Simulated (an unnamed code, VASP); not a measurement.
# SnS (honeycomb SnS bilayer, AA') in two plane-wave programs, part 2 of 2

Aim: how closely do two programs agree when they are given the same cell, functional and k mesh? The structure shown is the start of the unnamed-code relaxation below; VASP solves that cell, so the two are compared at the walk's first step.

VASP 6.6.1 and the unnamed code.

So far: Starting point; the unnamed code: relaxation, PBEsol with D3(BJ).

**3. VASP: single point, PBEsol with D3(BJ), start cell**

Level of this step: PBEsol with D3(BJ); plane waves and PAW (S, Sn_d) (VASP).

The same cell, functional, mesh and smearing now go to VASP, with its own data sets.

Lines of VASP's logs that name or quote its potential files are left out.

INCAR reads:

```
SYSTEM = SnS
PREC = Accurate
ENCUT = 400
EDIFF = 1E-06
NELM = 120
ISMEAR = -1
SIGMA = 0.05
LREAL = .FALSE.
ALGO = Normal
GGA = PS
IVDW = 12
NBANDS = 26
LORBIT = 11
LWAVE = .FALSE.
LCHARG = .FALSE.
ISIF = 2
LDIPOL = .TRUE.
IDIPOL = 3
DIPOL = 0.5 0.5 0.5
LVHAR = .TRUE.
LASPH = .TRUE.
GGA_COMPAT = .FALSE.
EFERMI = MIDGAP
NELMDL = -8
```

POSCAR reads:

```
SnS
1.0
    3.7500000000      0.0000000000      0.0000000000
   -1.8750000000      3.2475950000      0.0000000000
    0.0000000000      0.0000000000     42.8200000000
S Sn
2 2
Direct
    0.6666667180      0.3333334360      0.4308734236
    0.3333333847      0.6666667693      0.5350303596
    0.3333333847      0.6666667693      0.4649696404
    0.6666667180      0.3333334360      0.5691265764
```

KPOINTS reads:

```
Automatic mesh
0
Gamma
12 12 1
0 0 0
```

Potentials, in the order of the species: S and Sn_d (PBE family, release 64).

Launch:

```console
> mpirun -np 1 vasp_std
```

Numbers of over 12 decimals in the logs are rounded to 6 here.

The program printed:

```text
[banner, memory and clock lines left out]
running    1 mpi-ranks, on    1 nodes
 distrk:  each k-point on    1 cores,    1 groups
 distr:  one band on    1 cores,    1 groups

 POSCAR found type information on POSCAR S Sn
 POSCAR found :  2 types and       4 ions
|                                                                             |
|               ----> ADVICE to this user running VASP <----                  |
|                                                                             |
|     You enforced a specific xc type in the INCAR file but a different       |
|     [... a line on the potential file left out ...]
|     I HOPE YOU KNOW WHAT YOU ARE DOING!                                     |
|                                                                             |

 LDA part: xc-table for (Slater+PW92), standard interpolation
 POSCAR, INCAR and KPOINTS ok, starting setup
 FFT: planning ... GRIDC
 FFT: planning ... GRID_SOFT
 FFT: planning ... GRID
 WAVECAR not read
 entering main loop
       N       E                     dE             d eps       ncg     rms          rms(c)
DAV:   1     0.253486275017E+03    0.25349E+03   -0.15549E+04  1324   0.986E+02
DAV:   2     0.133343353411E+02   -0.24015E+03   -0.23717E+03  1214   0.250E+02
DAV:   3    -0.179717327262E+02   -0.31306E+02   -0.31021E+02  1292   0.105E+02
DAV:   4    -0.189191961947E+02   -0.94746E+00   -0.94518E+00  1218   0.226E+01
DAV:   5    -0.189452604517E+02   -0.26064E-01   -0.26042E-01  1396   0.374E+00
DAV:   6    -0.189463992550E+02   -0.11388E-02   -0.11387E-02  1416   0.691E-01
DAV:   7    -0.189464164912E+02   -0.17236E-04   -0.17236E-04  1540   0.831E-02
DAV:   8    -0.189464168824E+02   -0.39121E-06   -0.39107E-06  1194   0.127E-02    0.885E+00
DAV:   9    -0.182370816822E+02    0.70934E+00   -0.43645E+00  1460   0.145E+01    0.707E+00
DAV:  10    -0.182533082094E+02   -0.16227E-01   -0.26170E+00  1292   0.584E+00    0.211E+00
DAV:  11    -0.181837291179E+02    0.69579E-01   -0.57366E-01  1280   0.528E+00    0.590E-01
DAV:  12    -0.181835173845E+02    0.21173E-03   -0.58066E-02  1226   0.133E+00    0.316E-01
DAV:  13    -0.181827236150E+02    0.79377E-03   -0.13349E-02  1306   0.589E-01    0.159E-01
DAV:  14    -0.181827493555E+02   -0.25741E-04   -0.17569E-03  1280   0.242E-01    0.110E-01
[...]
DAV:  20    -0.181827918014E+02   -0.26337E-04   -0.64054E-06   988   0.746E-03    0.470E-03
DAV:  21    -0.181828158129E+02   -0.24011E-04   -0.37359E-06   898   0.671E-03    0.220E-03
DAV:  22    -0.181828321939E+02   -0.16381E-04   -0.70923E-07   842   0.310E-03    0.142E-03
DAV:  23    -0.181828414674E+02   -0.92735E-05   -0.22751E-07   868   0.226E-03    0.924E-04
DAV:  24    -0.181828533304E+02   -0.11863E-04   -0.38970E-07   832   0.170E-03    0.676E-04
DAV:  25    -0.181828568300E+02   -0.34996E-05   -0.66974E-08   836   0.860E-04    0.454E-04
DAV:  26    -0.181828601388E+02   -0.33088E-05   -0.51834E-08   796   0.649E-04    0.247E-04
DAV:  27    -0.181828608954E+02   -0.75663E-06   -0.10345E-08   768   0.379E-04
   1 F= -.18970675E+02 E0= -.18970570E+02  d E =-.210010E-03
```

Parts of OUTCAR (step 3):

```text
ion  position               nearest neighbor table
   1  0.667  0.333  0.431-   3 2.61   3 2.61   3 2.61
   2  0.333  0.667  0.535-   4 2.61   4 2.61   4 2.61   3 3.00
   3  0.333  0.667  0.465-   1 2.61   1 2.61   1 2.61   2 3.00
   4  0.667  0.333  0.569-   2 2.61   2 2.61   2 2.61

  LATTYP: Found a hexagonal cell.
 ALAT       =     3.7500000000
 C/A-ratio  =    11.4186666667

 Subroutine GETGRP returns: Found  6 space group operations
 (whereof  6 operations were pure point group operations)

The static configuration has the point symmetry C_3v.

 Found     19 irreducible k-points:

   k-points           NKPTS =     19   k-points in BZ     NKDIM =     19   number of bands    NBANDS=     26

   dimension x,y,z NGX =    24 NGY =   24 NGZ =  280
   dimension x,y,z NGXF=    48 NGYF=   48 NGZF=  560

   ENCUT  =  400.0 eV  29.40 Ry    5.42 a.u.   6.12  6.12 69.83*2*pi/ulx,y,z

   NELECT =      40.0000    total number of electrons

 k-points in reciprocal lattice and weights: Automatic mesh
   0.00000000  0.00000000  0.00000000       0.007
   0.08333333  0.00000000  0.00000000       0.042
   0.16666667  0.00000000  0.00000000       0.042
   0.25000000 -0.00000000  0.00000000       0.042
   0.33333333 -0.00000000  0.00000000       0.042
   0.41666667 -0.00000000  0.00000000       0.042
   0.50000000 -0.00000000  0.00000000       0.021
   0.08333333  0.08333333  0.00000000       0.042
   0.16666667  0.08333333  0.00000000       0.083
[...]
0.33333333  0.25000000  0.00000000       0.083
   0.33333333  0.33333333  0.00000000       0.014

 dipolmoment           0.000000      0.000000     -0.124192 electrons x Angstroem

 average (electrostatic) potential at core
       1 -94.0494       2 -94.9985       3-109.3016       4-109.9869

 E-fermi :  -2.5764

 k-point     1 :       0.0000    0.0000    0.0000
  band No.  band energies     occupation
    ...
     16      -5.1140      2.00000
     17      -5.1140      2.00000
     18      -4.1299      2.00000
     19      -4.1299      2.00000
     20      -3.1709      1.99999
     21      -1.8491      0.00000
     22      -0.3282      0.00000
     23       0.8887      0.00000
     24       0.8887      0.00000
     25       0.8899      0.00000
    ...

 k-point     2 :       0.0833    0.0000    0.0000
  band No.  band energies     occupation
    ...
     16      -5.2001      2.00000
     17      -5.1780      2.00000
     18      -4.5661      2.00000
     19      -4.2181      2.00000
     20      -3.0544      1.99986
     21      -1.5150      0.00000
     22      -0.1104      0.00000
     23       0.5739      0.00000
     24       0.9441      0.00000
     25       0.9951      0.00000
    ...

 k-point     3 :       0.1667    0.0000    0.0000
  band No.  band energies     occupation
    ...
     16      -5.4196      2.00000
     17      -5.3877      2.00000
     18      -5.0842      2.00000
     19      -4.4423      2.00000
     20      -2.9465      1.99878
     21      -1.1960      0.00000
     22      -0.2142      0.00000
     23       0.1863      0.00000
     24       1.0226      0.00000
     25       1.1342      0.00000
    ...

 Edisp (eV)   -0.78781

  Total      -1.51426    -1.51426     2.00783     0.00000     0.00000     0.00000
  in kB      -4.65235    -4.65235     6.16876     0.00000     0.00000     0.00000
  external pressure =       -1.05 kB  Pullay stress =        0.00 kB

  energy-cutoff  :      400.00
  volume of cell :      521.48
      direct lattice vectors                 reciprocal lattice vectors
     3.750000000  0.000000000  0.000000000     0.266666667  0.153960084  0.000000000
    -1.875000000  3.247595000  0.000000000     0.000000000  0.307920169  0.000000000
     0.000000000  0.000000000 42.820000000     0.000000000  0.000000000  0.023353573

 POSITION                                       TOTAL-FORCE (eV/Angst)
 -----------------------------------------------------------------------------------
      1.87500      1.08253     18.45000         0.000000      0.000000      0.177561
      0.00000      2.16506     22.91000         0.000000     -0.000000      0.406951
      0.00000      2.16506     19.91000        -0.000000      0.000000     -0.829716
      1.87500      1.08253     24.37000        -0.000000     -0.000000      0.245204
 -----------------------------------------------------------------------------------
    total drift:                                0.000000     -0.000714      0.000778

  FREE ENERGIE OF THE ION-ELECTRON SYSTEM (eV)
  ---------------------------------------------------
  free  energy   TOTEN  =       -18.9706751937 eV

  energy  without entropy=      -18.9704651838  energy(sigma->0) =      -18.97057019

 vacuum level on the upper side and lower side of the slab         1.192         3.038

 total charge
# of ion       s       p       d       tot
------------------------------------------
    1        1.361   2.291   0.000   3.652
    2        1.374   2.288   0.000   3.662
    3        1.301   0.863  10.004  12.168
    4        1.302   0.861   9.999  12.161
--------------------------------------------------
tot          5.337   6.302  20.003  31.642

[... 3 further parts left out ...]
```

**4. Side by side**

Known differences besides the potentials themselves: the unnamed code cuts the interaction across the vacuum, VASP repeats the sheet with a dipole correction (LDIPOL); the cutoff is 420 eV in the unnamed code and 400 eV in VASP; the unnamed code makes its cores anew for this functional, VASP keeps those of its PBE data sets. Total energies have different zeros and are not compared.

Forces (eV/Å; atoms numbered as in POSCAR):

| atom | unnamed code x, y, z | VASP x, y, z |
| --- | --- | --- |
| S1 | 0.000, 0.000, 0.198 | 0.000, 0.000, 0.178 |
| S2 | 0.000, 0.000, 0.424 | 0.000, 0.000, 0.407 |
| Sn3 | 0.000, 0.000, -0.841 | 0.000, 0.000, -0.830 |
| Sn4 | 0.000, 0.000, 0.219 | 0.000, 0.000, 0.245 |

The forces differ by 11 meV/Å r.m.s., which is 4.0 % of the r.m.s. force of 0.281 eV/Å (both taken over all components). Where the cell holds vacuum, a pressure given here is an average over it and none of the material.

**5. Summary of results**

```
r.m.s. force difference (single point, PBEsol with D3(BJ), start cell) : 4.0 % of the r.m.s. force
```

What this shows: The r.m.s. force difference is 4.0 % of the r.m.s. force (single point, PBEsol with D3(BJ), start cell), beyond the 3 % picked in this series as the mark of a large difference. How closely two codes agree says nothing of how well the functional describes the real material.

[Lines on the potential files, build, host, timing and source positions are cut from VASP's logs without a mark.]

[Logs are printed without paths, hosts, clocks, repeated set-up lines and the standing remarks that a program may print on its own settings, such as how far it seeks lower states.]

[Hosts, paths, dates, database ids (printed as entryN), source tags and the programs' standing remarks are cut or masked in the printed files.]

[VASP runs that did not converge can be left out without a line of their own.]
